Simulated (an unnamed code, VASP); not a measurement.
# Cross-check of Ge (amorphous Ge) between VASP and the unnamed code, part 2 of 2

One calculation is typed for both programs; each brings its own data sets. How far apart do they land? The cell is taken from a series of runs on this material, whose earlier steps may have relaxed, scaled, displaced or heated it; both programs get it as it stands.

VASP 6.6.1 and the unnamed code.

So far. Step 2 (VASP: single point, r2SCAN): The run ends at a pressure of -3.76 GPa, with forces up to 0.083 eV/Å.

### 3. The unnamed code: single point, r2SCAN

Level of this step: the unnamed code beside VASP: Kohn-Sham DFT, plane waves, r2SCAN (unnamed code).

The unnamed code runs on its PAW soft_1 files.

The same cell, functional, mesh and smearing now go to the unnamed code, which takes its cutoff from its data sets.

input.yaml

```yaml
crystal:
  lattice:
    - [11.7217, 0.0, 0.0]
    - [0.0, 11.7217, 0.0]
    - [0.0, 0.0, 11.7217]
  atoms:
    - { symbol: Ge, position: [0.62444, 0.16239, 0.75925] }
    - { symbol: Ge, position: [0.22172, 0.38053, 0.67267] }
    - { symbol: Ge, position: [0.40356, 0.59694, 0.15197] }
    - { symbol: Ge, position: [0.36235, 0.77968, 0.44409] }
    - { symbol: Ge, position: [0.4316, 0.75707, 0.01953] }
    - { symbol: Ge, position: [0.50461, 0.65277, 0.34189] }
    - { symbol: Ge, position: [0.18632, 0.55578, 0.16893] }
    - { symbol: Ge, position: [0.4208, 0.85649, 0.6463] }
    - { symbol: Ge, position: [0.11146, 0.63504, 0.98196] }
    - { symbol: Ge, position: [0.15203, 0.17783, 0.03151] }
    - { symbol: Ge, position: [0.3073, 0.94494, 0.32221] }
    - { symbol: Ge, position: [0.77333, 0.88003, 0.21425] }
    - { symbol: Ge, position: [0.36643, 0.50196, 0.80594] }
    - { symbol: Ge, position: [0.9832, 0.24548, 0.91662] }
    - { symbol: Ge, position: [0.65178, 0.10544, 0.97553] }
    - { symbol: Ge, position: [0.2839, 0.17665, 0.61786] }
    - { symbol: Ge, position: [0.1234, 0.04289, 0.6698] }
    - { symbol: Ge, position: [0.67399, 0.41508, 0.95767] }
    - { symbol: Ge, position: [0.33589, 0.2798, 0.09381] }
    - { symbol: Ge, position: [0.5592, 0.16371, 0.31421] }
    - { symbol: Ge, position: [0.25884, 0.45725, 0.46828] }
    - { symbol: Ge, position: [0.47446, 0.48868, 0.4752] }
    - { symbol: Ge, position: [0.00686, 0.39471, 0.75763] }
    - { symbol: Ge, position: [0.81754, 0.98609, 0.5147] }
    - { symbol: Ge, position: [0.79544, 0.25387, 0.03742] }
    - { symbol: Ge, position: [0.18341, 0.66492, 0.46395] }
    - { symbol: Ge, position: [0.66432, 0.37752, 0.74679] }
    - { symbol: Ge, position: [0.98921, 0.85183, 0.21809] }
    - { symbol: Ge, position: [0.86096, 0.22695, 0.24931] }
    - { symbol: Ge, position: [0.48604, 0.1234, 0.11376] }
    - { symbol: Ge, position: [0.74918, 0.78728, 0.57446] }
    - { symbol: Ge, position: [0.96025, 0.07542, 0.79903] }
    - { symbol: Ge, position: [0.08871, 0.78273, 0.62015] }
    - { symbol: Ge, position: [0.20976, 0.9717, 0.97708] }
    - { symbol: Ge, position: [0.28526, 0.68655, 0.87856] }
    - { symbol: Ge, position: [0.9036, 0.8911, 0.88167] }
    - { symbol: Ge, position: [0.37148, 0.94326, 0.11236] }
    - { symbol: Ge, position: [0.62437, 0.73944, 0.92903] }
    - { symbol: Ge, position: [0.81678, 0.38697, 0.39499] }
    - { symbol: Ge, position: [0.58595, 0.73818, 0.71293] }
    - { symbol: Ge, position: [0.07351, 0.18977, 0.23221] }
    - { symbol: Ge, position: [0.02741, 0.95339, 0.50832] }
    - { symbol: Ge, position: [0.04659, 0.66146, 0.29783] }
    - { symbol: Ge, position: [0.94212, 0.57322, 0.86236] }
    - { symbol: Ge, position: [0.74926, 0.0592, 0.32473] }
    - { symbol: Ge, position: [0.90951, 0.74212, 0.72452] }
    - { symbol: Ge, position: [0.81058, 0.12973, 0.66306] }
    - { symbol: Ge, position: [0.24424, 0.86471, 0.76826] }
    - { symbol: Ge, position: [0.45264, 0.43577, 0.99961] }
    - { symbol: Ge, position: [0.53287, 0.53278, 0.67702] }
    - { symbol: Ge, position: [0.77411, 0.59017, 0.01094] }
    - { symbol: Ge, position: [0.84896, 0.56816, 0.26638] }
    - { symbol: Ge, position: [0.46615, 0.0627, 0.64043] }
    - { symbol: Ge, position: [0.71386, 0.71583, 0.35427] }
    - { symbol: Ge, position: [0.72614, 0.90861, 0.99942] }
    - { symbol: Ge, position: [0.10285, 0.99657, 0.32002] }
    - { symbol: Ge, position: [0.61147, 0.34836, 0.39615] }
    - { symbol: Ge, position: [0.39837, 0.10262, 0.44009] }
    - { symbol: Ge, position: [0.05417, 0.83597, 0.01896] }
    - { symbol: Ge, position: [0.21471, 0.3604, 0.26254] }
    - { symbol: Ge, position: [0.84042, 0.33618, 0.62014] }
kpoints:
  mp_grid: { grid: [1, 1, 1] }
hamiltonian:
  xc: r2scan
  pseudopotentials: { kind: paw, paw: { folder: soft_1 } }
scf:
  occupations: { method: fermi_dirac, width: 0.025 }
output:
  forces: true
  stress: true
  populations: intrinsic
  dos:
    method: { smearing: { sigma: 0.08 } }
    de: 0.1
    projected: { site_lists: { Ge: [Ge] } }
  eigenvalues: true
  write_density: true
  write_potential: true
  volumetric_format: npy
  elf: true
```

Run with:

```sh
dft run input.yaml --threads 4 --pin off --max-ram 15872MiB --backend cpu --events-out ev --progress --plain --runs-dir out
```

Numbers of over 12 decimals in the logs are rounded to 6 here.

The program printed:

```text
Engine: dft, aarch64-unknown-linux-gnu
Pseudopotentials: kind: paw
Pseudopotential: Ge, paw, valence charge 14, recommended cutoff 500 eV (meta_gga), soft_1/Ge.paw
Functional definition: r2SCAN
  parameter k0 = 0.174
  parameter k1 = 0.065
  parameter a1 = 4.9479
  exchange = r2scan_x(k0 = k0, k1 = k1, a1 = a1)
  correlation = r2scan_c
Crystal: 61 atoms, lattice volume = 1610.541 Å³
Basis set: ecut = 500 eV, 40747 PW (Γ), exchange–correlation on 360×360×360 points (64 copies of the dense FFT grid, shifted against one another)
Bands: 513, of which v1, the nominal top of the filled ones, is band 427 counted from 1 (426 counted from 0)
Symmetry: 1 space group operations
Space group: P1 (ITA 1), of the structure as read, at distance tolerance 1.2e-4 Å
k-points: 1
Non-local potential: Ge, projectors of the file, l = 0: 2, l = 1: 2, l = 2: 3, l = 3: 1
PAW form: soft (Blöchl's): semilocal exchange-correlation on the pseudo side does not see the compensation charge
PAW frozen core: Ge, regenerated for the run's functional (the file was generated under x = pbe(κ = 0.804, μ = 0.219515), c = pbe(β = 0.066725))
PAW one-centre angular grid: Ge, 590 points (default); XC on 160 Gauss nodes
Initial density: superposition of atomic densities (chi_scale 0.1, normalization cell)
Initial wavefunctions: pseudopotential atomic-orbital guess
Functional: x = r2scan, c = r2scan; τ floored in thin density (d = 2e-4 eV/Å³)
iter 1 solved again at ethr=1.83e-3 eV; its pass at ethr=3.10e-3 eV (dr2=1.56e1 eV) is discarded
SCF iter   1: F=—  HF=-262460.144055 eV  |F-HF|=—  |Δ(HF+E_count)|=         —  Δρ=3.12e-2  dr2=1.56e1  dr2_τ=9.96e-2  ethr=1.83e-3  ⟨swp⟩=2.0  Hψ=2425  notcnv=0
preconditioner: auto → Resta (q_TF=auto, 2.455 Å⁻¹)  ε∞=2.4  [insulator: Δε(μ)=0.205 eV  Ē_g=22.720 eV  σ=0.025 eV  W_gap=0.97  n_scr=388 (ndim 8)  ℏωp=27.0 eV  f_vac=0.082  D(μ)=2.55/eV (n_scr^D=0)  ε∞_Penn≈2.4]
SCF iter   2: F=—  HF=-262460.475060 eV  |F-HF|=—  |Δ(HF+E_count)|=   3.31e-1  Δρ=1.85e-2  dr2=5.51e0  dr2_τ=2.75e-2  ethr=1.83e-3  ⟨swp⟩=8.0  Hψ=672  notcnv=0  defer=1
SCF iter   3: F=—  HF=-262461.417330 eV  |F-HF|=—  |Δ(HF+E_count)|=   9.42e-1  Δρ=8.51e-3  dr2=5.47e0  dr2_τ=1.14e-2  ethr=6.45e-4  ⟨swp⟩=2.0  Hψ=609  notcnv=0  defer=74
SCF iter   4: F=—  HF=-262460.989683 eV  |F-HF|=—  |Δ(HF+E_count)|=   4.28e-1  Δρ=1.95e-3  dr2=4.66e-1  dr2_τ=1.80e-3  ethr=6.41e-4  ⟨swp⟩=4.0  Hψ=533  notcnv=0  defer=74
SCF iter   5: F=—  HF=-262460.933461 eV  |F-HF|=—  |Δ(HF+E_count)|=   5.62e-2  Δρ=8.71e-4  dr2=4.71e-2  dr2_τ=1.89e-4  ethr=5.45e-5  ⟨swp⟩=2.0  Hψ=599  notcnv=0  defer=76
SCF iter   6: F=—  HF=-262460.936467 eV  |F-HF|=—  |Δ(HF+E_count)|=   3.01e-3  Δρ=5.05e-4  dr2=1.58e-2  dr2_τ=5.82e-5  ethr=5.51e-6  ⟨swp⟩=2.0  Hψ=539  notcnv=0  defer=76
SCF iter   7: F=—  HF=-262460.937550 eV  |F-HF|=—  |Δ(HF+E_count)|=   1.08e-3  Δρ=2.35e-4  dr2=2.49e-3  dr2_τ=1.28e-5  ethr=1.85e-6  ⟨swp⟩=2.0  Hψ=515  notcnv=0  defer=76
SCF iter   8: F=—  HF=-262460.938050 eV  |F-HF|=—  |Δ(HF+E_count)|=   5.00e-4  Δρ=1.01e-4  dr2=8.14e-4  dr2_τ=3.00e-6  ethr=2.91e-7  ⟨swp⟩=2.0  Hψ=860  notcnv=0  defer=76
SCF iter   9: F=—  HF=-262460.938096 eV  |F-HF|=—  |Δ(HF+E_count)|=   4.60e-5  Δρ=4.35e-5  dr2=9.11e-5  dr2_τ=5.02e-7  ethr=9.53e-8  ⟨swp⟩=2.0  Hψ=517  notcnv=0  defer=76
SCF iter  10: F=—  HF=-262460.938319 eV  |F-HF|=—  |Δ(HF+E_count)|=   2.23e-4  Δρ=2.12e-5  dr2=1.43e-5  dr2_τ=8.56e-8  ethr=1.07e-8  ⟨swp⟩=2.0  Hψ=653  notcnv=0  defer=76
SCF iter  11: F=—  HF=-262460.938329 eV  |F-HF|=—  |Δ(HF+E_count)|=   1.01e-5  Δρ=1.08e-5  dr2=7.57e-6  dr2_τ=2.66e-8  ethr=1.68e-9  ⟨swp⟩=2.0  Hψ=563  notcnv=0  defer=76
SCF iter  12: F=—  HF=-262460.938330 eV  |F-HF|=—  |Δ(HF+E_count)|=   1.58e-6  Δρ=5.68e-6  dr2=1.54e-6  dr2_τ=5.87e-9  ethr=8.87e-10  ⟨swp⟩=2.0  Hψ=860  notcnv=0  defer=76
SCF iter  13: F=—  HF=-262460.938331 eV  |F-HF|=—  |Δ(HF+E_count)|=   3.81e-7  Δρ=2.46e-6  dr2=1.25e-7  dr2_τ=7.25e-10  ethr=1.80e-10  ⟨swp⟩=2.0  Hψ=511  notcnv=0  defer=76
SCF iter  14: F=-262460.938331 eV  HF=-262460.938331 eV  |F-HF|=1.66e-8  |Δ(HF+E_count)|=   8.96e-8  Δρ=9.80e-7  dr2=4.64e-8  dr2_τ=1.69e-10  ethr=1.17e-11  ⟨swp⟩=14.0  Hψ=3590  notcnv=0
SCF 1 converged in 14 iterations: F = -262460.938331 eV  dr2 = 4.64e-8
  greatest PAW one-centre occupation: 0.998 electrons in one spin orbital (limit 2), on the Ge atom at site 51 (counted from 0), in its partial waves of l = 2
SCF converged after 14 iterations
Free energy (F): -262460.938331 eV
Harris-Foulkes:  -262460.938331 eV  (|F-HF|=1.66e-8)
Internal energy: -262460.927746 eV  (E = F + TS)
E sigma→0 (E₀):  -262460.933038 eV
Entropy (-TS):   -0.010585 eV (-0.174 meV/atom)
Fermi energy:    6.323907 eV
--- Per-component energies (eV) ---
  E_band       = -11177.912857
  E_kinetic    = 5563.856534
  E_local      = -151024.037972  (includes V_loc(G=0)·N_el)
  E_nonlocal   = 13253.613530
  E_hartree    = 71641.808744
[...]
atom  27  Ge    -0.00543409     0.00436536     0.01088483
  atom  28  Ge    -0.00088626    -0.00403947    -0.01127297
  atom  29  Ge     0.01604997     0.00704462    -0.00645887
  atom  30  Ge     0.00785857    -0.00104272     0.00326566
  atom  31  Ge    -0.01182248     0.00872825     0.00828298
  atom  32  Ge    -0.00559947    -0.01264561    -0.00010289
  atom  33  Ge    -0.01563395     0.00947603     0.01678142
  atom  34  Ge    -0.00460514    -0.02728291    -0.03050671
  atom  35  Ge     0.00504840    -0.00357108    -0.01808663
  atom  36  Ge    -0.00697664    -0.00221223     0.00388802
  atom  37  Ge     0.00286141    -0.01402919     0.01085268
  atom  38  Ge    -0.00115760    -0.00212296    -0.00612270
  atom  39  Ge     0.00361363     0.00337430     0.01384782
  atom  40  Ge     0.01287822     0.02940965    -0.00147135
  atom  41  Ge    -0.00900563     0.00805031    -0.00095034
  atom  42  Ge     0.01118349     0.00482933    -0.00456818
  atom  43  Ge    -0.00834041    -0.00568455     0.01479416
  atom  44  Ge    -0.00416282     0.00670798    -0.00662080
  atom  45  Ge     0.00229883     0.00567897    -0.01279423
  atom  46  Ge    -0.00584201    -0.00446874     0.00118554
  atom  47  Ge    -0.00365247    -0.00011970     0.01183492
  atom  48  Ge     0.00210707     0.01332737     0.02686695
  atom  49  Ge     0.00939506     0.00347025    -0.00835485
  atom  50  Ge    -0.00156432    -0.01102614    -0.00269004
[...]
atom  54  Ge     0.01460319    -0.02467610    -0.00036435
  atom  55  Ge    -0.00086353    -0.01831168    -0.00459358
  atom  56  Ge     0.00641829     0.01742250     0.00074982
  atom  57  Ge     0.00295243    -0.00320078     0.02357685
  atom  58  Ge    -0.04616612     0.04034639     0.03800862
  atom  59  Ge    -0.00782747    -0.00611088     0.02979179
  atom  60  Ge     0.00838732    -0.00805611    -0.01539879
  atom  61  Ge     0.00380327    -0.00179805    -0.00225159
  max |Σ_I F_I| component: 1.45e-5 eV/Å
--- Stress (GPa, compression-positive) ---
       -3.513287       0.377768      -0.299302
        0.377768      -2.141361      -0.556974
       -0.299302      -0.556974      -5.826477
  P = ⅓ Tr σ = -3.8270 GPa (-38.270 kbar)
--- Band table (eV) ---
  k-point 0: bands = [... 423 lower, 5.6999, 5.8154, 6.0110, 6.2291, 6.4187, 6.6518, 6.8413, 6.8755, ... 82 higher]
--- intrinsic populations: 61 sites ---
  site symbol       q [e]
     0     Ge     13.9910
     1     Ge     13.9804
     2     Ge     14.0264
     3     Ge     14.0088
     4     Ge     13.9985
     5     Ge     13.9771
     6     Ge     14.0123
     7     Ge     14.0113
     8     Ge     14.0294
     9     Ge     14.0048
    10     Ge     13.9958
    11     Ge     14.0126
    12     Ge     13.9992
    13     Ge     14.0126
    14     Ge     13.9914
    15     Ge     14.0186
    16     Ge     13.9378
    17     Ge     13.9900
    18     Ge     13.9979
    19     Ge     14.0157
    20     Ge     14.0071
    21     Ge     14.0168
    22     Ge     13.9746
    23     Ge     14.0065
[...]
53     Ge     14.0016
    54     Ge     13.9607
    55     Ge     13.9682
    56     Ge     13.9056
    57     Ge     14.0109
    58     Ge     14.0001
    59     Ge     13.9633
    60     Ge     13.9852
  spilling = 0.000000 (of n_electrons = 854.000000)
```

Wall time 88 s (4 threads of Arm Neoverse V2, shared host); peak memory 4.8 GiB.

In the SCF lines HF is the Harris–Foulkes energy and dr2 the Hartree energy of the density residual, in eV; the loop may stop once dr2 is under the threshold and the program's other checks hold. Hψ counts applications of the Hamiltonian.

### 4. Differences

Known differences besides the potentials themselves: VASP keeps PBE cores, the unnamed code makes them for the functional; the cutoff is 500 eV in the unnamed code and 550 eV in VASP (PREC = Accurate, projectors in real space). Total energies have different zeros and are not compared.

The two programs side by side:

| quantity | unnamed code | VASP | difference |
| --- | --- | --- | --- |
| pressure (GPa) | -3.83 | -3.76 | -0.07 |
| gap on the k mesh (eV) | 0.190 | 0.188 | +0.002 |

The largest component of a force difference here is 22 meV/Å. A gap on the mesh is an upper bound, since the band edges may lie between its points.

### 5. Summary of results

```json
{
 "difference in gap on the k mesh (single point, r2SCAN)": "0.0021 eV",
 "r.m.s. force difference (single point, r2SCAN)": "7.9 meV/Å"
}
```

In words: The r.m.s. force difference is 7.9 meV/Å (single point, r2SCAN), within the 12 meV/Å picked in this series as the mark of a large difference. Such differences can come from data sets, numerical settings and the points named under the comparisons, not from the functional's error against experiment.

[Lines on the potential files, build, host, timing and source positions are cut from VASP's logs without a mark.]

[Logs are printed without paths, hosts, clocks, repeated set-up lines and the standing remarks that a program may print on its own settings, such as how far it seeks lower states.]

[Hosts, paths, dates, database ids (printed as entryN), source tags and the programs' standing remarks are cut or masked in the printed files.]

[VASP runs that did not converge can be left out without a line of their own.]
